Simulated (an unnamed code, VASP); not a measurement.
# GePt in two plane-wave programs

Aim: how closely do two programs agree when they are given the same cell, functional and k mesh? The cell is generated by rule, not measured, and may not be a known phase. The cell is taken from a series of runs on this material, whose earlier steps may have relaxed, scaled, displaced or heated it; both programs get it as it stands.

Method: plane waves, with VASP 6.6.1 beside it; PBE, in the unnamed code.

The structure was built from a prototype and need not be the compound's stable phase.

### 1. The structure

Symmetry: Pmc2_1, No. 26, orthorhombic system. Conventional cell: a = 3.928 Å, b = 6.804 Å, c = 6.681 Å, α = 90.00°, β = 90.00°, γ = 90.00°. Pt has 4 Ge at 2.41 to 2.51 Å nearest. Nearest to Pt lie 4 Ge at 2.42 to 2.47 Å. Nearest to Ge lie 4 Pt at 2.41 to 2.51 Å. Ge has 4 Pt at 2.42 to 2.46 Å nearest. Farther neighbours are not listed.

Structure file:

```cif
data_structure
_symmetry_space_group_name_H-M 'P 1'
_symmetry_Int_Tables_number 1
_cell_length_a 3.9283
_cell_length_b 6.6808
_cell_length_c 6.8040
_cell_angle_alpha 90.000
_cell_angle_beta 90.000
_cell_angle_gamma 90.000
_cell_volume 178.57
loop_
_atom_site_label
_atom_site_type_symbol
_atom_site_fract_x
_atom_site_fract_y
_atom_site_fract_z
_atom_site_occupancy
Pt1 Pt 0.50000 0.97636 0.18392 1
Pt2 Pt 0.00000 0.01605 0.64941 1
Pt3 Pt 0.00000 0.51605 0.35059 1
Pt4 Pt 0.50000 0.47636 0.81608 1
Ge5 Ge 0.50000 0.60234 0.14742 1
Ge6 Ge 0.00000 0.65525 0.68592 1
Ge7 Ge 0.00000 0.15525 0.31408 1
Ge8 Ge 0.50000 0.10234 0.85258 1
```

### 2. VASP: single point, PBE, pair 1

With cell and atoms fixed, the geometry can't cause a difference; cores, projectors, grids and the points listed under the comparison can.

Lines of VASP's logs that name or quote its potential files are left out.

File INCAR:

```
SYSTEM = GePt
PREC = Accurate
ENCUT = 500
EDIFF = 1E-06
NELM = 120
ISMEAR = 1
SIGMA = 0.2
LREAL = .FALSE.
ALGO = Normal
GGA = PE
NBANDS = 59
LASPH = .TRUE.
LORBIT = 11
LWAVE = .FALSE.
LCHARG = .FALSE.
ISIF = 2
GGA_COMPAT = .FALSE.
KPAR = 2
```

File POSCAR:

```
GePt
1.0
   -3.9283139825     -0.0000028143      0.0000000000
    0.0000000000      0.0000000000     -6.6808018020
    0.0000048745     -6.8040394059      0.0000000000
Pt Ge
4 4
Direct
    0.5000000000      0.9763613456      0.1839225276
    0.0000000000      0.0160494840      0.6494108058
    0.0000000000      0.5160494840      0.3505891942
    0.5000000000      0.4763613456      0.8160774724
    0.5000000000      0.6023370908      0.1474157173
    0.0000000000      0.6552520796      0.6859176160
    0.0000000000      0.1552520796      0.3140823840
    0.5000000000      0.1023370908      0.8525842827
```

File KPOINTS:

```
Automatic mesh
0
Gamma
10 6 6
0 0 0
```

PAW data sets: Pt and Ge_d (PBE family, release 64).

Command:

```
> mpirun -np 2 vasp_std
```

Numbers of over 12 decimals in the logs are rounded to 6 here.

Log:

```text
[banner, memory and clock lines left out]
running    2 mpi-ranks, on    1 nodes
 distrk:  each k-point on    1 cores,    2 groups
 distr:  one band on    1 cores,    1 groups

 POSCAR found type information on POSCAR PtGe
 POSCAR found :  2 types and       8 ions
 LDA part: xc-table for (Slater+PW92), standard interpolation
 POSCAR, INCAR and KPOINTS ok, starting setup
 FFT: planning ... GRIDC
 FFT: planning ... GRID_SOFT
 FFT: planning ... GRID
 WAVECAR not read
 entering main loop
       N       E                     dE             d eps       ncg     rms          rms(c)
DAV:   1     0.119806278803E+04    0.11981E+04   -0.41335E+04 15287   0.364E+03
DAV:   2     0.181661439532E+03   -0.10164E+04   -0.97052E+03 11360   0.106E+03
DAV:   3    -0.273067622126E+02   -0.20897E+03   -0.19383E+03 12333   0.230E+02
DAV:   4    -0.448005658367E+02   -0.17494E+02   -0.17038E+02 12987   0.779E+01
DAV:   5    -0.453566221246E+02   -0.55606E+00   -0.55387E+00 12431   0.142E+01    0.139E+01
DAV:   6    -0.442599444127E+02    0.10967E+01   -0.64571E+00 13581   0.117E+01    0.593E+00
DAV:   7    -0.440651995324E+02    0.19474E+00   -0.76183E-01 13067   0.565E+00    0.362E+00
DAV:   8    -0.440166419979E+02    0.48558E-01   -0.13791E-01 14887   0.220E+00    0.545E-01
DAV:   9    -0.440139086216E+02    0.27334E-02   -0.21141E-02 14749   0.131E+00    0.253E-01
DAV:  10    -0.440138152704E+02    0.93351E-04   -0.16490E-03 14160   0.354E-01    0.152E-01
DAV:  11    -0.440139048152E+02   -0.89545E-04   -0.75814E-04 13644   0.216E-01    0.325E-02
DAV:  12    -0.440139120447E+02   -0.72294E-05   -0.94082E-05 12653   0.878E-02    0.122E-02
DAV:  13    -0.440139197848E+02   -0.77401E-05   -0.15084E-05 12139   0.362E-02    0.575E-03
DAV:  14    -0.440139197318E+02    0.53002E-07   -0.16838E-06  7885   0.210E-02
   1 F= -.44013920E+02 E0= -.44016258E+02  d E =0.701535E-02
```

From OUTCAR (step 2):

```text
ion  position               nearest neighbor table
   1  0.500  0.976  0.184-   8 2.41   7 2.46   7 2.46   5 2.51
   2  0.000  0.016  0.649-   6 2.42   7 2.46   8 2.47   8 2.47
   3  0.000  0.516  0.351-   7 2.42   6 2.46   5 2.47   5 2.47
   4  0.500  0.476  0.816-   5 2.41   6 2.46   6 2.46   8 2.51
   5  0.500  0.602  0.147-   4 2.41   3 2.47   3 2.47   1 2.51
   6  0.000  0.655  0.686-   2 2.42   3 2.46   4 2.46   4 2.46
   7  0.000  0.155  0.314-   3 2.42   2 2.46   1 2.46   1 2.46
   8  0.500  0.102  0.853-   1 2.41   2 2.47   2 2.47   4 2.51

  LATTYP: Found a simple orthorhombic cell.
 ALAT       =     3.9283139825
 B/A-ratio  =     1.7006791799
 C/A-ratio  =     1.7320508076

 Subroutine GETGRP returns: Found  4 space group operations
 (whereof  2 operations were pure point group operations)

The static configuration has the point symmetry C_1h.
 The point group associated with its full space group is C_2v.

 Found     96 irreducible k-points:

   k-points           NKPTS =     96   k-points in BZ     NKDIM =     96   number of bands    NBANDS=     59

   dimension x,y,z NGX =    30 NGY =   50 NGZ =   50
   dimension x,y,z NGXF=    60 NGYF=  100 NGZF=  100

   ENCUT  =  500.0 eV  36.75 Ry    6.06 a.u.   7.16 12.18 12.41*2*pi/ulx,y,z

   NELECT =      96.0000    total number of electrons

 k-points in reciprocal lattice and weights: Automatic mesh
   0.00000000  0.00000000  0.00000000       0.003
   0.10000000  0.00000000 -0.00000000       0.006
   0.20000000  0.00000000 -0.00000000       0.006
   0.30000000  0.00000000 -0.00000000       0.006
   0.40000000  0.00000000 -0.00000000       0.006
   0.50000000  0.00000000 -0.00000000       0.003
   0.00000000  0.16666667  0.00000000       0.006
   0.10000000  0.16666667 -0.00000000       0.011
   0.20000000  0.16666667 -0.00000000       0.011
[...]
0.40000000  0.50000000  0.50000000       0.006
   0.50000000  0.50000000  0.50000000       0.003

 average (electrostatic) potential at core
       1 -68.6462       2 -68.6591       3 -68.6591       4 -68.6462       5 -73.8775
       6 -73.8839       7 -73.8839       8 -73.8775

 E-fermi :   5.4724

 k-point     1 :       0.0000    0.0000    0.0000
  band No.  band energies     occupation
    ...
     44       2.9084      2.00000
     45       3.0249      2.00000
     46       3.5906      2.00000
     47       3.9451      2.00000
     48       4.5808      2.00000
     49       5.8845     -0.01310
     50       7.0667     -0.00000
     51       8.6358     -0.00000
     52       8.7624     -0.00000
     53       8.7983     -0.00000
    ...

 k-point     2 :       0.1000    0.0000   -0.0000
  band No.  band energies     occupation
    ...
     44       2.9242      2.00000
     45       3.0759      2.00000
     46       3.5786      2.00000
     47       4.1410      2.00000
     48       4.6189      2.00000
     49       5.6787     -0.05614
     50       6.9391     -0.00000
     51       8.0747     -0.00000
     52       8.1638     -0.00000
     53       8.5193     -0.00000
    ...

 k-point     3 :       0.2000    0.0000   -0.0000
  band No.  band energies     occupation
    ...
     45       3.2922      2.00000
     46       3.6523      2.00000
     47       4.5510      2.00000
     48       4.6303      2.00000
     49       5.5331      0.51201
     50       6.5295     -0.00000
     51       6.9775     -0.00000
     52       7.3360     -0.00000
     53       7.7465     -0.00000
     54       8.7054     -0.00000
    ...

  Total       -3.5488850     -1.7135441     -1.8315132     -0.0000013     -0.0000000      0.0000000
  in kB      -31.8420414    -15.3746156    -16.4330827     -0.0000118     -0.0000000      0.0000000
  external PRESSURE =     -21.2165799 kB  Pullay stress =       0.0000000 kB

  energy-cutoff  :      500.00
  volume of cell :      178.57
      direct lattice vectors                 reciprocal lattice vectors
    -3.928313983 -0.000002814  0.000000000    -0.254562136 -0.000000182  0.000000000
     0.000000000  0.000000000 -6.680801802     0.000000000  0.000000000 -0.149682632
     0.000004874 -6.804039406  0.000000000     0.000000105 -0.146971518  0.000000000

 POSITION                                       TOTAL-FORCE (eV/Angst)
 -----------------------------------------------------------------------------------
     -1.96416     -1.25142     -6.52288         0.000000     -0.313620     -0.039050
      0.00000     -4.41862     -0.10722         0.000000     -0.280693     -0.028826
      0.00000     -2.38542     -3.44762        -0.000000      0.280693     -0.028826
     -1.96415     -5.55262     -3.18248        -0.000000      0.313620     -0.039050
     -1.96416     -1.00302     -4.02409         0.000000     -0.215473     -0.045547
      0.00000     -4.66701     -4.37761         0.000000     -0.088351      0.113423
      0.00000     -2.13703     -1.03721        -0.000000      0.088351      0.113423
     -1.96415     -5.80102     -0.68369        -0.000000      0.215473     -0.045547
 -----------------------------------------------------------------------------------
    total drift:                                0.000000     -0.000018      0.000970

  FREE ENERGIE OF THE ION-ELECTRON SYSTEM (eV)
  ---------------------------------------------------
  free  energy   TOTEN  =       -44.0139197318 eV

  energy  without entropy=      -44.0209350821  energy(sigma->0) =      -44.01625818

 total charge
# of ion       s       p       d       tot
------------------------------------------
    1        0.766   0.402   8.182   9.350
    2        0.765   0.408   8.177   9.351
    3        0.765   0.408   8.177   9.351
    4        0.766   0.402   8.182   9.350
    5        1.163   1.074  10.086  12.323
    6        1.169   1.082  10.087  12.339
    7        1.169   1.082  10.087  12.339
    8        1.163   1.074  10.086  12.323
--------------------------------------------------
tot          7.726   5.932  73.066  86.725

[... 3 further parts left out ...]
```

The run ends at a pressure of -2.12 GPa, with forces up to 0.32 eV/Å.

### 3. The unnamed code: single point, PBE, pair 1

The unnamed code runs on its default PAW (the set named soft_2) files.

The same cell, functional, mesh and smearing now go to the unnamed code, which takes its cutoff from its data sets.

File input.yaml:

```yaml
crystal:
  lattice:
    - [-3.9283139825, -2.8143e-06, 0.0]
    - [0.0, 0.0, -6.680801802]
    - [4.8745e-06, -6.8040394059, 0.0]
  atoms:
    - { symbol: Pt, position: [0.5, 0.9763613456, 0.1839225276] }
    - { symbol: Pt, position: [0.0, 1.016049484, 0.6494108058] }
    - { symbol: Pt, position: [0.0, 0.516049484, 0.3505891942] }
    - { symbol: Pt, position: [0.5, 0.4763613456, 0.8160774724] }
    - { symbol: Ge, position: [0.5, 0.6023370908, 0.1474157173] }
    - { symbol: Ge, position: [0.0, 0.6552520796, 0.685917616] }
    - { symbol: Ge, position: [0.0, 0.1552520796, 0.314082384] }
    - { symbol: Ge, position: [0.5, 0.1023370908, 0.8525842827] }
kpoints:
  mp_grid: { grid: [10, 6, 6] }
hamiltonian:
  xc: pbe
scf:
  occupations: { method: methfessel_paxton, width: 0.2 }
output:
  forces: true
  stress: true
  eigenvalues: true
```

Command:

```
> dft run input.yaml --threads 4 --pin off --max-ram 7168MiB --backend cpu --events-out ev --progress --plain --runs-dir out
```

Log:

```text
Engine: dft, aarch64-unknown-linux-gnu
Pseudopotentials: kind: paw
Pseudopotential: Pt, paw, valence charge 18, recommended cutoff 420 eV (normal), Pt.paw
Pseudopotential: Ge, paw, valence charge 14, recommended cutoff 420 eV (normal), Ge.paw
Functional definition: PBE
  parameter kappa = 0.804
  parameter beta = 0.066725
  exchange = pbe_x(kappa = kappa, mu = beta*pi^2/3)
  correlation = pbe_c(beta = beta)
Crystal: 8 atoms, lattice volume = 178.567 Å³
Basis set: ecut = 420 eV, 3505 PW (Γ), exchange–correlation on 54×90×96 points (8 copies of the dense FFT grid, shifted against one another)
Bands: 77, of which v1, the nominal top of the filled ones, is band 64 counted from 1 (63 counted from 0)
Symmetry: 4 space group operations
Space group: Pmc21 (ITA 26), of the structure as read, at distance tolerance 5.6e-5 Å
k-points: 96 of 360 (time reversal used)
Non-local potential: Pt, projectors of the file, l = 0: 3, l = 1: 2, l = 2: 2, l = 3: 1
Non-local potential: Ge, projectors of the file, l = 0: 2, l = 1: 2, l = 2: 3, l = 3: 1
PAW form: soft (Blöchl's): semilocal exchange-correlation on the pseudo side does not see the compensation charge
PAW one-centre angular grid: Pt, 590 points (default); XC on 64 Gauss nodes
PAW one-centre angular grid: Ge, 590 points (default); XC on 64 Gauss nodes
Initial density: superposition of atomic densities (neutral atoms: chi_scale 0, normalization atom), corrected by the library's trained network
Initial wavefunctions: pseudopotential atomic-orbital guess
Functional: x = pbe(κ = 0.804, μ = 0.219515), c = pbe(β = 0.066725)
SCF iter   1: F=—  HF=-67273.562224 eV  |F-HF|=—  |Δ(HF+E_count)|=         —  Δρ=3.01e-3  dr2=1.94e-2  ethr=1.77e-3  ⟨swp⟩=5.4  Hψ=24634  notcnv=0  defer=14
preconditioner: auto → LDOS  [metal: Δε(μ)=0.009 eV  Ē_g=16.304 eV  σ=0.200 eV  W_gap=0.04  n_scr=46 (ndim 8)  ℏωp=27.2 eV  f_vac=0.042  D(μ)=2.84/eV (n_scr^D=10)  β→1.0]
SCF iter   2: F=—  HF=-67273.566196 eV  |F-HF|=—  |Δ(HF+E_count)|=   3.97e-3  S|Δr|=    0.00e0  Δρ=1.74e-3  dr2=1.16e-2  ethr=1.51e-5  ⟨swp⟩=2.3  Hψ=13091  notcnv=0  defer=14
SCF iter   3: F=—  HF=-67273.564017 eV  |F-HF|=—  |Δ(HF+E_count)|=   2.18e-3  S|Δr|=    0.00e0  Δρ=5.38e-4  dr2=1.48e-3  ethr=9.08e-6  ⟨swp⟩=2.0  Hψ=9419  notcnv=0  defer=14
SCF iter   4: F=—  HF=-67273.563736 eV  |F-HF|=—  |Δ(HF+E_count)|=   2.81e-4  S|Δr|=    0.00e0  Δρ=1.27e-4  dr2=4.08e-5  ethr=1.16e-6  ⟨swp⟩=2.0  Hψ=9230  notcnv=0  defer=14
SCF iter   5: F=—  HF=-67273.563784 eV  |F-HF|=—  |Δ(HF+E_count)|=   4.82e-5  S|Δr|=    0.00e0  Δρ=4.06e-5  dr2=4.47e-6  ethr=3.19e-8  ⟨swp⟩=2.0  Hψ=9714  notcnv=0  defer=14
SCF iter   6: F=—  HF=-67273.563784 eV  |F-HF|=—  |Δ(HF+E_count)|=   4.56e-7  S|Δr|=    0.00e0  Δρ=1.07e-5  dr2=1.38e-7  ethr=3.49e-9  ⟨swp⟩=2.0  Hψ=11497  notcnv=0  defer=14
SCF iter   7: F=-67273.563784 eV  HF=-67273.563784 eV  |F-HF|=7.52e-9  |Δ(HF+E_count)|=   1.42e-7  S|Δr|=    0.00e0  Δρ=3.44e-6  dr2=2.09e-8  ethr=7.81e-11  ⟨swp⟩=9.3  Hψ=27921  notcnv=0
SCF 1 converged in 7 iterations: F = -67273.563784 eV  dr2 = 2.09e-8
  greatest PAW one-centre occupation: 1.000 electrons in one spin orbital (limit 2), on the Pt atom at site 2 (counted from 0), in its partial waves of l = 0
SCF converged after 7 iterations
Stability not checked: this state was not tested for a lower state beside it, because cold or Methfessel-Paxton smearing, or corrected tetrahedra, fill the levels in a way that the test cannot read (fill_not_monotonic; see scf.lower_state_search)
Free energy (F): -67273.563784 eV
Harris-Foulkes:  -67273.563784 eV  (|F-HF|=7.52e-9)
Internal energy: -67273.570795 eV  (E = F + TS)
E sigma→0 (E₀):  -67273.565537 eV
Entropy (-TS):   0.007012 eV (0.876 meV/atom)
Fermi energy:    11.392342 eV
--- Per-component energies (eV) ---
  E_band       = -1810.689541
  E_kinetic    = 2994.621215
  E_local      = -18976.056159  (includes V_loc(G=0)·N_el)
  E_nonlocal   = 2472.205558
  E_hartree    = 7785.469656
  E_xc         = -1346.127680
  E_vxc        = -1464.803812  (∫ρ·V_xc dr)
  E_paw        = -45896.045085  (= ΣΔE_a)
  E_vpaw       = -2407.601060  (= ΣTr[D̂ρ^β])
  E_aug_tail   = 0.002028  (compensation charges beyond the density's cutoff)
  E_ewald      = -14307.640328
  E_smearing   = 0.007012  (= −TS)
  E_closure    = -0.000000  (closes the sum)
  Σ components = -67273.563784   (vs F -67273.563784, Δ=0.00e0)
--- Forces (eV/Å), atoms counted from 1 ---
  atom   1  Pt     0.00000022    -0.31163443    -0.04097510
  atom   2  Pt     0.00000020    -0.27578356    -0.02936394
  atom   3  Pt    -0.00000020     0.27578356    -0.02936394
  atom   4  Pt    -0.00000022     0.31163443    -0.04097510
  atom   5  Ge     0.00000015    -0.21629750    -0.04633705
  atom   6  Ge     0.00000006    -0.08293130     0.11670191
  atom   7  Ge    -0.00000006     0.08293130     0.11670191
  atom   8  Ge    -0.00000015     0.21629750    -0.04633705
  max |Σ_I F_I| component: 5.16e-5 eV/Å
--- Stress (GPa, compression-positive) ---
       -3.182919      -0.000001       0.000000
       -0.000001      -1.554139       0.000000
       -0.000000       0.000000      -1.655914
  P = ⅓ Tr σ = -2.1310 GPa (-21.310 kbar)
--- Band table (eV; the first three rows and the last of 96) ---
  k-point 0: bands = [... 60 lower, 8.9427, 9.5113, 9.8649, 10.4997, 11.8038, 12.9864, 14.5577, 14.6852, ... 9 higher]
  k-point 1: bands = [... 60 lower, 8.9917, 9.5765, 10.1967, 10.8050, 11.9929, 13.2459, 14.0731, 14.4321, ... 9 higher]
  k-point 2: bands = [... 60 lower, 9.1833, 9.8541, 10.3737, 11.9503, 12.4823, 12.8043, 13.8518, 13.9493, ... 9 higher]
  k-point 95: bands = [... 60 lower, 9.1142, 9.1142, 9.1546, 9.1546, 12.5721, 12.5721, 12.7749, 12.7749, ... 9 higher]
```

Wall time 32 s (4 threads of Arm Neoverse V1, shared host); peak memory 1.1 GiB.

In the SCF lines HF is the Harris–Foulkes energy and dr2 the Hartree energy of the density residual, in eV; the loop may stop once dr2 is under the threshold and the program's other checks hold. Hψ counts applications of the Hamiltonian.

The run ends at a pressure of -2.13 GPa, with forces up to 0.31 eV/Å.

### 4. Side by side

Known differences besides the potentials themselves: the data sets hold 128 valence electrons in the unnamed code (on its default PAW (the set named soft_2) files) and 96 in VASP; the cutoff is 420 eV in the unnamed code and 500 eV in VASP. Total energies have different zeros and are not compared.

Compared:

```tsv
quantity	unnamed code	VASP	difference
pressure (GPa)	-2.13	-2.12	-0.01
```

Forces (eV/Å; atoms numbered as in POSCAR):

```tsv
atom	unnamed code x, y, z	VASP x, y, z
Pt1	0.000, -0.312, -0.041	0.000, -0.314, -0.039
Pt2	0.000, -0.276, -0.029	0.000, -0.281, -0.029
Pt3	0.000, 0.276, -0.029	0.000, 0.281, -0.029
Pt4	0.000, 0.312, -0.041	0.000, 0.314, -0.039
Ge5	0.000, -0.216, -0.046	0.000, -0.215, -0.046
Ge6	0.000, -0.083, 0.117	0.000, -0.088, 0.113
Ge7	0.000, 0.083, 0.117	0.000, 0.088, 0.113
Ge8	0.000, 0.216, -0.046	0.000, 0.215, -0.046
```

The forces differ by 2.5 meV/Å r.m.s., which is 1.7 % of the r.m.s. force of 0.144 eV/Å (both taken over all components).

[end of part 1 of 2]

[Lines on the potential files, build, host, timing and source positions are cut from VASP's logs without a mark.]

[Logs are printed without paths, hosts, clocks, repeated set-up lines and the standing remarks that a program may print on its own settings, such as how far it seeks lower states.]

[Hosts, paths, dates, database ids (printed as entryN), source tags and the programs' standing remarks are cut or masked in the printed files.]

[VASP runs that did not converge can be left out without a line of their own.]
